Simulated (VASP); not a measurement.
These are r2SCAN meta-GGA, VASP's PBE PAW potentials (set 64) (plane waves; VASP) values and carry that method's errors.

VASP ran on this input.

**POSCAR**
```
Na2S
1
    0.0000000000     3.2450859610     3.2450859610
    3.2450859610     0.0000000000     3.2450859610
    3.2450859610     3.2450859610    -0.0000000000
Na S
2 1
Direct
  0.2500000000   0.2500000000   0.2500000000
  0.7500000000   0.7500000000   0.7500000000
  0.0000000000   0.0000000000   0.0000000000
```

### INCAR
```
ISMEAR  =  0   # Gaussian
NSW  =  30
PREC  =  Accurate
LREAL  =  .FALSE.   # projection in real space or not
LMIXTAU  =  .TRUE.
ALGO  =  Normal   # blocked Davidson
IBRION  =  1   # quasi-Newton
ISIF  =  2   # forces and stress, cell fixed
SIGMA  =  0.05
LCHARG  =  .FALSE.
SYSTEM  =  Na2S
METAGGA  =  R2SCAN
EDIFF  =  1E-8   # SCF stop (eV)
NELM  =  100   # most electronic steps
LASPH  =  .TRUE.
LWAVE  =  .FALSE.
EDIFFG  =  -0.001   # ionic stop
ENCUT  =  400
```

KPOINTS:
```
Automatic mesh
0
Gamma
5 5 5
0 0 0
```

POTCAR, in this order: Na_pv S (PBE.64 set). Program: vasp_std.

The resulting files:

**OSZICAR**
```
       N       E                     dE             d eps       ncg     rms          rms(c)
DAV:   1     0.129534172530E+03    0.12953E+03   -0.98132E+03   280   0.131E+03
DAV:   2    -0.102999609329E+02   -0.13983E+03   -0.13764E+03   292   0.355E+02
DAV:   3    -0.215333419156E+02   -0.11233E+02   -0.11187E+02   372   0.100E+02
DAV:   4    -0.217048296583E+02   -0.17149E+00   -0.17133E+00   340   0.137E+01
DAV:   5    -0.217086601182E+02   -0.38305E-02   -0.38303E-02   386   0.198E+00    0.377E+00
DAV:   6    -0.190562409383E+02    0.26524E+01   -0.21376E+00   304   0.137E+01    0.399E+00
DAV:   7    -0.185929869150E+02    0.46325E+00   -0.28069E-01   286   0.735E+00    0.201E+00
DAV:   8    -0.197342088387E+02   -0.11412E+01   -0.84433E-01   280   0.570E+00    0.111E+00
DAV:   9    -0.189174222607E+02    0.81679E+00   -0.36603E-01   286   0.552E+00    0.620E-01
DAV:  10    -0.188692372051E+02    0.48185E-01   -0.18379E-01   280   0.517E+00    0.239E-01
DAV:  11    -0.189329480562E+02   -0.63711E-01   -0.12054E-01   280   0.425E+00    0.259E-01
DAV:  12    -0.189447662409E+02   -0.11818E-01   -0.51594E-03   310   0.876E-01    0.199E-01
DAV:  13    -0.189607685709E+02   -0.16002E-01   -0.40286E-02   280   0.208E+00    0.204E-01
DAV:  14    -0.189600413661E+02    0.72720E-03   -0.92704E-04   352   0.272E-01    0.280E-01
DAV:  15    -0.189543461448E+02    0.56952E-02   -0.21541E-03   280   0.467E-01    0.310E-01
DAV:  16    -0.189618989762E+02   -0.75528E-02   -0.27552E-03   280   0.517E-01    0.512E-01
DAV:  17    -0.189671980390E+02   -0.52991E-02   -0.12866E-03   280   0.415E-01    0.707E-01
DAV:  18    -0.189684242618E+02   -0.12262E-02   -0.17094E-04   280   0.122E-01    0.753E-01
DAV:  19    -0.189691983454E+02   -0.77408E-03   -0.24609E-04   280   0.206E-01    0.801E-01
DAV:  20    -0.189693404361E+02   -0.14209E-03   -0.20412E-05   316   0.380E-02    0.839E-01
DAV:  21    -0.189693592233E+02   -0.18787E-04   -0.93858E-04   280   0.290E-01    0.535E-01
DAV:  22    -0.189691763346E+02    0.18289E-03   -0.10697E-03   280   0.259E-01    0.252E-01
DAV:  23    -0.189691479634E+02    0.28371E-04   -0.30674E-04   316   0.109E-01    0.572E-02
DAV:  24    -0.189691950969E+02   -0.47133E-04   -0.14640E-05   280   0.404E-02    0.173E-02
DAV:  25    -0.189691967168E+02   -0.16199E-05   -0.59766E-06   280   0.281E-02    0.664E-03
DAV:  26    -0.189691937537E+02    0.29632E-05   -0.10714E-05   280   0.331E-02    0.151E-03
DAV:  27    -0.189691931075E+02    0.64617E-06   -0.95879E-07   352   0.848E-03    0.264E-03
DAV:  28    -0.189691934077E+02   -0.30024E-06   -0.80452E-08   280   0.342E-03    0.323E-03
DAV:  29    -0.189691915500E+02    0.18577E-05   -0.76008E-08   292   0.342E-03    0.167E-03
DAV:  30    -0.189691932436E+02   -0.16936E-05   -0.17957E-08   264   0.160E-03    0.620E-04
DAV:  31    -0.189691933872E+02   -0.14367E-06   -0.13772E-08   236   0.166E-03    0.109E-04
DAV:  32    -0.189691934854E+02   -0.98197E-07   -0.18216E-09   212   0.783E-04    0.289E-05
DAV:  33    -0.189691937981E+02   -0.31269E-06   -0.11003E-09   188   0.319E-04    0.182E-05
DAV:  34    -0.189691938324E+02   -0.34338E-07   -0.20047E-10   182   0.163E-04    0.133E-05
DAV:  35    -0.189691937945E+02    0.37946E-07   -0.42204E-11   176   0.102E-04    0.112E-05
DAV:  36    -0.189691938017E+02   -0.72407E-08   -0.17172E-11   176   0.485E-05
   1 F= -.18969194E+02 E0= -.18969194E+02  d E =-.189692E+02
```

OUTCAR:
```
------------------------ aborting loop because EDIFF is reached ----------------------------------------
  FORCE on cell =-STRESS in cart. coord.  units (eV):
  Direction    XX          YY          ZZ          XY          YZ          ZX
  --------------------------------------------------------------------------------------
  Total       -0.0388340     -0.0388340     -0.0388340     -0.0000000      0.0000000     -0.0000000
  in kB       -0.9103620     -0.9103620     -0.9103620     -0.0000000      0.0000000     -0.0000000
  external PRESSURE =      -0.9103620 kB  Pullay stress =       0.0000000 kB
  volume of cell :       68.35
      direct lattice vectors                 reciprocal lattice vectors
     0.000000000  3.245085961  3.245085961    -0.154079123  0.154079123  0.154079123
     3.245085961  0.000000000  3.245085961     0.154079123 -0.154079123  0.154079123
     3.245085961  3.245085961  0.000000000     0.154079123  0.154079123 -0.154079123
 POSITION                                       TOTAL-FORCE (eV/Angst)
 -----------------------------------------------------------------------------------
      1.62254      1.62254      1.62254        -0.000000      0.000000     -0.000000
      4.86763      4.86763      4.86763         0.000000     -0.000000      0.000000
      0.00000      0.00000      0.00000         0.000000      0.000000     -0.000000
 -----------------------------------------------------------------------------------
    total drift:                                0.000000     -0.000000      0.000000
  FREE ENERGIE OF THE ION-ELECTRON SYSTEM (eV)
  ---------------------------------------------------
  free  energy   TOTEN  =       -18.9691938017 eV

  energy  without entropy=      -18.9691938017  energy(sigma->0) =      -18.96919380

 reached required accuracy - stopping structural energy minimisation
```
(Selected blocks of OUTCAR.)

The compound is Na2S in the antifluorite structure. It was relaxed first. The start is the result of an earlier pass.
